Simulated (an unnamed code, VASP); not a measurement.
# Cross-check of InSe between VASP and the unnamed code, part 2 of 2

Aim: how closely do two programs agree when they are given the same cell, functional and k mesh? The cell is taken from a series of runs on this material, whose earlier steps may have relaxed, scaled, displaced or heated it; both programs get it as it stands.

VASP 6.6.1 and the unnamed code.

So far: The starting structure; VASP: G0W0 gap, PBE.

### 3. The unnamed code: G0W0 gap, PBE

Level of this step: the unnamed code beside VASP: G0W0 on Kohn-Sham DFT, plane waves, PBE (unnamed code).

The unnamed code runs on its default PAW (the set named soft_2) files.

The same cell, functional and mesh now go to the unnamed code, which takes its cutoff from its data sets.

input.yaml

```yaml
crystal:
  lattice:
    - [4.0285637739, 0.0, 0.0]
    - [-2.0142818869, 3.4888385689, 0.0]
    - [0.0, 0.0, 34.0]
  atoms:
    - { symbol: In, position: [0.3333333333, 0.6666666667, 0.541099152] }
    - { symbol: In, position: [0.3333333333, 0.6666666667, 0.458900848] }
    - { symbol: Se, position: [0.6666666667, 0.3333333333, 0.5791659631] }
    - { symbol: Se, position: [0.6666666667, 0.3333333333, 0.4208340369] }
  periodic: [true, true, false]
kpoints:
  mp_grid: { grid: [6, 6, 1] }
hamiltonian:
  xc: pbe
scf:
  occupations: { method: fixed }
gw:
  n_empty_bands: 284
  ecut_chi: 41
  qp_bands: [v2, c2]
  qp_kpoints: band_edges
  screening: { model: contour_deformation }
```

On the command line:

```sh
> dft run input.yaml --threads 4 --pin off --max-ram 17510MiB --backend cpu --events-out ev --progress --plain --runs-dir out
```

Numbers of over 12 decimals in the logs are rounded to 6 here.

The log of the run:

```text
Engine: dft, aarch64-unknown-linux-gnu
Pseudopotentials: kind: paw
Pseudopotential: In, paw, valence charge 13, recommended cutoff 420 eV (normal), In.paw
Pseudopotential: Se, paw, valence charge 16, recommended cutoff 420 eV (normal), Se.paw
Functional definition: PBE
  parameter kappa = 0.804
  parameter beta = 0.066725
  exchange = pbe_x(kappa = kappa, mu = beta*pi^2/3)
  correlation = pbe_c(beta = beta)
Crystal: 4 atoms, lattice volume = 477.870 Å³
Basis set: ecut = 420 eV, 9353 PW (Γ)
Bands: 35, of which v1, the nominal top of the filled ones, is band 29 counted from 1 (28 counted from 0)
Symmetry: 12 space group operations
Space group: P-6m2 (ITA 187), of the structure as read, at distance tolerance 7.8e-5 Å
k-points: 7 of 36 (time reversal used)
Non-local potential: In, projectors of the file, l = 0: 2, l = 1: 2, l = 2: 2, l = 3: 2
Non-local potential: Se, projectors of the file, l = 0: 2, l = 1: 2, l = 2: 3, l = 3: 1
PAW form: soft (Blöchl's): semilocal exchange-correlation on the pseudo side does not see the compensation charge
PAW one-centre angular grid: In, 590 points (default); XC on 64 Gauss nodes
PAW one-centre angular grid: Se, 590 points (default); XC on 64 Gauss nodes
Initial density: superposition of atomic densities (neutral atoms: chi_scale 0, normalization atom), corrected by the library's trained network
Initial wavefunctions: pseudopotential atomic-orbital guess
Functional: x = pbe(κ = 0.804, μ = 0.219515), c = pbe(β = 0.066725)
SCF iter   1: F=—  HF=-22135.921407 eV  |F-HF|=—  |Δ(HF+E_count)|=         —  Δρ=1.02e-3  dr2=1.03e-2  ethr=1.77e-3  ⟨swp⟩=6.9  Hψ=1000  notcnv=0  defer=28
preconditioner: auto → Resta (q_TF=auto, 1.920 Å⁻¹)  ε∞=1.6  [insulator: Δε(μ)=1.625 eV  Ē_g=13.831 eV  n_scr=62 (ndim 8)  ℏωp=10.5 eV  f_vac=0.738  ε∞_Penn≈1.6  vacuum switching on, ρ_ref=1.4e-2 e/Å³]
SCF iter   2: F=—  HF=-22135.920894 eV  |F-HF|=—  |Δ(HF+E_count)|=   5.13e-4  Δρ=4.22e-4  dr2=3.61e-3  ethr=1.78e-5  ⟨swp⟩=4.4  Hψ=582  notcnv=0  defer=28
SCF iter   3: F=—  HF=-22135.920459 eV  |F-HF|=—  |Δ(HF+E_count)|=   4.36e-4  Δρ=2.44e-4  dr2=4.55e-4  ethr=6.23e-6  ⟨swp⟩=3.6  Hψ=382  notcnv=0  defer=28
SCF iter   4: F=—  HF=-22135.920579 eV  |F-HF|=—  |Δ(HF+E_count)|=   1.21e-4  Δρ=9.02e-5  dr2=3.81e-5  ethr=7.85e-7  ⟨swp⟩=2.7  Hψ=390  notcnv=0  defer=28
SCF iter   5: F=—  HF=-22135.920620 eV  |F-HF|=—  |Δ(HF+E_count)|=   4.12e-5  Δρ=2.54e-5  dr2=3.18e-6  ethr=6.57e-8  ⟨swp⟩=2.9  Hψ=406  notcnv=0  defer=28
SCF iter   6: F=—  HF=-22135.920626 eV  |F-HF|=—  |Δ(HF+E_count)|=   6.00e-6  Δρ=5.95e-6  dr2=1.71e-7  ethr=5.48e-9  ⟨swp⟩=3.0  Hψ=467  notcnv=0  defer=28
SCF iter   7: F=-22135.920627 eV  HF=-22135.920627 eV  |F-HF|=1.25e-8  |Δ(HF+E_count)|=   3.41e-7  Δρ=1.23e-6  dr2=1.08e-8  ethr=1.72e-10  ⟨swp⟩=18.7  Hψ=1315  notcnv=0
SCF 1 converged in 7 iterations: F = -22135.920627 eV  dr2 = 1.08e-8
  greatest PAW one-centre occupation: 1.000 electrons in one spin orbital (limit 2), on the Se atom at site 2 (counted from 0), in its partial waves of l = 2
NSCF: frozen V_eff on 7 k-points
G₀W₀ screening: q 1/7
[... further progress lines ...]
SCF converged after 7 iterations
Free energy (F): -22135.920627 eV
Harris-Foulkes:  -22135.920627 eV  (|F-HF|=1.25e-8)
Internal energy: -22135.920627 eV  (E = F + TS)
E sigma→0 (E₀):  -22135.920627 eV
Fermi energy:    -5.989191 eV
--- Per-component energies (eV) ---
  E_band       = -1634.388213
  E_kinetic    = 721.824745
  E_local      = -135840.805482  (includes V_loc(G=0)·N_el)
  E_nonlocal   = -457.053550
  E_hartree    = 67252.420079
  E_xc         = -638.183056
  E_vxc        = -393.742719  (∫ρ·V_xc dr)
  E_paw        = -12132.838454  (= ΣΔE_a)
  E_vpaw       = -169.441266  (= ΣTr[D̂ρ^β])
  E_aug_tail   = -0.001149  (compensation charges beyond the density's cutoff)
  E_ewald      = 58958.716241
  E_smearing   = -0.000000  (= −TS)
  E_closure    = 0.000000  (closes the sum)
  Σ components = -22135.920627   (vs F -22135.920627, Δ=0.00e0)
--- Band table (eV; the first three rows and the last of 7) ---
  k-point 0: bands = [... 25 lower, -6.4384, -6.3648, -6.3648, -6.0577, -4.3656, -3.1488, -0.9147 (-0.9147°), -0.9147 (-0.9147°), ... 2 higher]
  k-point 1: bands = [... 25 lower, -7.3830, -6.7434, -6.6356, -5.9892, -3.4512, -2.4829, -1.5790 (-1.5790°), -0.7129 (-0.7129°), ... 2 higher]
  k-point 2: bands = [... 25 lower, -7.6796, -7.2546, -7.0968, -6.3286, -3.4724, -3.3497, -1.4470, -1.1608, ... 2 higher]
  k-point 6: bands = [... 25 lower, -8.7162, -7.7040, -7.2464, -7.0570, -3.4133, -2.8806, -1.9422, -0.9334, ... 2 higher]
  ° read free of the cell's end (the report's vacuum.weakly_bound_levels)
--- G₀W₀: contour deformation, 6 samples at zero and on the imaginary axis and 2 off it, 36 q-points, 284 empty bands' worth ---
  eigenvalues of the whole cell's RPA ε∞ on this k-mesh (on a slab, of 1 + 4πα/V) = 1.2072, 2.7705, 2.7705; static W/v taken at q = 0 is 0.540097
  bands read: the sum over 313 bands ends inside a degenerate multiplet in 1 slot, whose members it reads at an even weight; the widest, k=0: bands 313 to 314 (counted from 1) at 1/2 each
  gw.qp_kpoints: band_edges: 6 of 7 stored k-points solved, in 1 pass; an edge of the gap read off the rows below is read off those points alone
    valence top: of the k-points left out ik 5 came nearest to being solved in a further pass, in band 29 (counted from 1, as in the quasiparticle table): it holds the edge there only if its correction is more favourable than any solved in that band by at least 0.701 eV; those differ by 0.091 eV
    conduction bottom: of the k-points left out ik 5 came nearest to being solved in a further pass, in band 30 (counted from 1, as in the quasiparticle table): it holds the edge there only if its correction is more favourable than any solved in that band by at least 0.848 eV; those differ by 0.560 eV
    ik  band        ε_KS         Σx   Σc(E_QP)       V_xc       Z   E_QP_lin       E_QP  E_QP is
     0    28     -6.3648   -17.9147     1.9647   -15.6137  0.7419    -6.7041    -6.7012  root
     0    29     -6.0577   -15.2779     1.5249   -13.2961  0.7460    -6.5201    -6.5147  root
     0    30     -4.3656    -9.9056    -2.5877   -13.2426  0.7753    -3.6046    -3.6164  root
     0    31     -3.1488    -8.1286    -3.2224   -12.1050  0.7786    -2.3839    -2.3947  root
     1    28     -6.6356   -17.7019     2.0345   -15.2949  0.7387    -7.0120    -7.0082  root
     1    29     -5.9892   -15.5530     1.5315   -13.5815  0.7478    -6.4342    -6.4293  root
     1    30     -3.4512   -10.6470    -2.8030   -14.3402  0.7647    -2.5403    -2.5611  root
     1    31     -2.4829    -7.4135    -3.3749   -11.4973  0.7698    -1.7603    -1.7741  root
     2    28     -7.0968   -17.4278     2.1781   -14.8241  0.7324    -7.5281    -7.5224  root
     2    29     -6.3286   -15.5846     1.5613   -13.5732  0.7464    -6.7840    -6.7786  root
     2    30     -3.4724    -7.1526    -3.0166   -10.7075  0.7764    -2.9271    -2.9341  root
     2    31     -3.3497   -10.1687    -3.0136   -14.0993  0.7659    -2.4098    -2.4327  root
     3    28     -7.2989   -17.3247     2.2429   -14.6363  0.7294    -7.7507    -7.7444  root
     3    29     -6.9111   -14.9338     1.6284   -12.7838  0.7423    -7.4407    -7.4325  root
     3    30     -3.6651    -9.8287    -2.9427   -13.6455  0.7711    -2.7718    -2.7911  root
     3    31     -3.6572    -7.8315    -2.8589   -11.2137  0.7732    -3.1276    -3.1340  root
     4    28     -7.3280   -17.0660     2.1794   -14.4340  0.7286    -7.7874    -7.7806  root
     4    29     -6.1149   -15.7855     1.5602   -13.7949  0.7475    -6.5500    -6.5453  root
     4    30     -2.9342   -11.0081    -3.0813   -15.0949  0.7564    -1.8974    -1.9287  root
     4    31     -2.6508    -7.5422    -3.1742   -11.3305  0.7672    -2.0259    -2.0368  root
     6    28     -7.2464   -16.8276     2.4196   -13.9258  0.7128    -7.7392    -7.7285  root
     6    29     -7.0570   -14.8591     1.5549   -12.7857  0.7487    -7.5829    -7.5755  root
     6    30     -3.4133    -6.9269    -2.9286   -10.3011  0.7740    -2.9630    -2.9677  root
     6    31     -2.8806   -10.3926    -3.1871   -14.5775  0.7617    -1.8527    -1.8827  root
```

The job ended after 3.2 min (4 threads of Arm Neoverse V1, shared host; peak memory 3.4 GiB).

### 4. Side by side

Known differences besides the potentials themselves: fixed occupations in the unnamed code, narrow Gaussian smearing in VASP; the unnamed code cuts the interaction across the vacuum, VASP repeats the sheet without a dipole correction; the data sets hold 58 valence electrons in the unnamed code (on its default PAW (the set named soft_2) files) and 38 in VASP; the cutoff is 420 eV in the unnamed code and 300 eV in VASP; VASP leaves aspherical gradient terms in its spheres out (LASPH is not set), the unnamed code keeps them; the unnamed code integrates over frequency by contour deformation, VASP on a grid of NOMEGA points; the unnamed code's G0W0 levels solve the quasiparticle equation, VASP's are linearised. Total energies have different zeros and are not compared.

The two programs side by side:

| quantity | unnamed code | VASP | difference |
| --- | --- | --- | --- |
| G0W0 gap on the mesh (eV) | 2.81 | 3.00 | -0.19 |
| Kohn-Sham gap under it (eV) | 1.62 | 1.60 | +0.02 |

Where the cell holds vacuum, a pressure given here is an average over it and none of the material.

### 5. What came out

| Quantity | Value |
| --- | --- |
| difference in G0W0 gap on the mesh (G0W0 gap, PBE) | -0.19 eV |

In words: The difference in G0W0 gap on the mesh is -0.19 eV (G0W0 gap, PBE). The data sets hold unlike numbers of valence electrons (58 in the unnamed code and 38 in VASP), so part of the differences may come from the potentials. What causes the difference of the G0W0 gap, PBE pair stays open here. Such differences can come from data sets, numerical settings and the points named under the comparisons, not from the functional's error against experiment.

[Lines on the potential files, build, host, timing and source positions are cut from VASP's logs without a mark.]

[Logs are printed without paths, hosts, clocks, repeated set-up lines and the standing remarks that a program may print on its own settings, such as how far it seeks lower states.]

[Hosts, paths, dates, database ids (printed as entryN), source tags and the programs' standing remarks are cut or masked in the printed files.]

[VASP runs that did not converge can be left out without a line of their own.]
